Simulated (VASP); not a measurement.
Calculation: PBEsol GGA, VASP's PBE PAW potentials (set 64) (plane waves; VASP).

VASP input:

### INCAR
```
SYSTEM = SrSe
PREC = Accurate
ENCUT = 400
EDIFF = 1E-7
NELM = 100
ALGO = Normal
LREAL = .FALSE.
LASPH = .TRUE.
ISMEAR = 0
SIGMA = 0.01
GGA = PS
LMAXMIX = 4
LWAVE = .FALSE.
LCHARG = .FALSE.
LOPTICS = .TRUE.
NBANDS = 36
NEDOS = 1001
CSHIFT = 0.1
```

### KPOINTS
```
Automatic mesh
0
Gamma
9 9 9
0 0 0
```

File POSCAR:
```
SrSe
3.1019170
  0.0000000000   1.0000000496   1.0000000496
  1.0000000496   0.0000000000   1.0000000496
  1.0000000496   1.0000000496   0.0000000000
Sr Se
1 1
Cartesian
  0.0000000000   0.0000000000   0.0000000000
  1.0000000496   1.0000000496   1.0000000496
```

POTCAR, in this order: Sr_sv Se (PBE.64 set). Program: vasp_std.

The run wrote:

File OSZICAR:
```
       N       E                     dE             d eps       ncg     rms          rms(c)
DAV:   1     0.622906816073E+02    0.62291E+02   -0.50281E+03  2520   0.323E+02
DAV:   2    -0.759133673472E+01   -0.69882E+02   -0.66199E+02  3124   0.102E+02
DAV:   3    -0.100138286493E+02   -0.24225E+01   -0.23926E+01  3124   0.152E+01
DAV:   4    -0.100697180724E+02   -0.55889E-01   -0.55844E-01  3224   0.196E+00
DAV:   5    -0.100703687168E+02   -0.65064E-03   -0.65062E-03  3032   0.180E-01    0.172E+01
DAV:   6    -0.984696773970E+01    0.22340E+00   -0.32887E-02  3076   0.116E+00    0.110E+01
DAV:   7    -0.983716003289E+01    0.98077E-02   -0.79519E-02  3496   0.115E+00    0.143E+00
DAV:   8    -0.983134685915E+01    0.58132E-02   -0.79027E-03  2836   0.349E-01    0.286E-01
DAV:   9    -0.983153891589E+01   -0.19206E-03   -0.68180E-04  2964   0.769E-02    0.120E-01
DAV:  10    -0.983162220030E+01   -0.83284E-04   -0.51069E-05  3160   0.220E-02    0.406E-02
DAV:  11    -0.983163130725E+01   -0.91069E-05   -0.87871E-06  2932   0.118E-02    0.362E-02
DAV:  12    -0.983163092112E+01    0.38612E-06   -0.48425E-07  2788   0.258E-03    0.150E-02
DAV:  13    -0.983163070813E+01    0.21300E-06   -0.15074E-07  3124   0.119E-03    0.352E-03
DAV:  14    -0.983163069615E+01    0.11982E-07   -0.11146E-08  1640   0.362E-04
   1 F= -.98316307E+01 E0= -.98316307E+01  d E =-.361320E-21
 imaginary and real dielectric function
```

OUTCAR:
```
------------------------ aborting loop because EDIFF is reached ----------------------------------------
  FORCE on cell =-STRESS in cart. coord.  units (eV):
  Direction    XX          YY          ZZ          XY          YZ          ZX
  --------------------------------------------------------------------------------------
  Total       -0.0014422     -0.0014422     -0.0014422      0.0000000      0.0000000     -0.0000000
  in kB       -0.0387094     -0.0387094     -0.0387094      0.0000000      0.0000000     -0.0000000
  external PRESSURE =      -0.0387094 kB  Pullay stress =       0.0000000 kB
  volume of cell :       59.69
      direct lattice vectors                 reciprocal lattice vectors
     0.000000000  3.101917154  3.101917154    -0.161190636  0.161190636  0.161190636
     3.101917154  0.000000000  3.101917154     0.161190636 -0.161190636  0.161190636
     3.101917154  3.101917154  0.000000000     0.161190636  0.161190636 -0.161190636
 POSITION                                       TOTAL-FORCE (eV/Angst)
 -----------------------------------------------------------------------------------
      0.00000      0.00000      0.00000        -0.000000     -0.000000     -0.000000
      3.10192      3.10192      3.10192         0.000000      0.000000      0.000000
 -----------------------------------------------------------------------------------
    total drift:                               -0.000000      0.000000      0.000000
  FREE ENERGIE OF THE ION-ELECTRON SYSTEM (eV)
  ---------------------------------------------------
  free  energy   TOTEN  =        -9.8316306961 eV

  energy  without entropy=       -9.8316306961  energy(sigma->0) =       -9.83163070

 plasma frequency squared (from intraband transitions) (eV^2)
  --------------------------------------------------------------------------------------
       0.000       0.000       0.000
       0.000       0.000       0.000
      -0.000      -0.000       0.000

 plasma frequency squared (from interband transitions, int dw w eps(2)(w)) (eV^2)
  --------------------------------------------------------------------------------------
     344.497       0.000      -0.000      -0.000       0.000       0.000
      -0.000       0.000     344.497       0.000      -0.000       0.000
       0.000      -0.000      -0.000      -0.000     344.497       0.000
```
(Selected blocks of OUTCAR.)

The dielectric response may not be converged in the k-mesh; for small gaps it tends to come out too large.

The compound is SrSe in the rock salt structure. It was relaxed first.
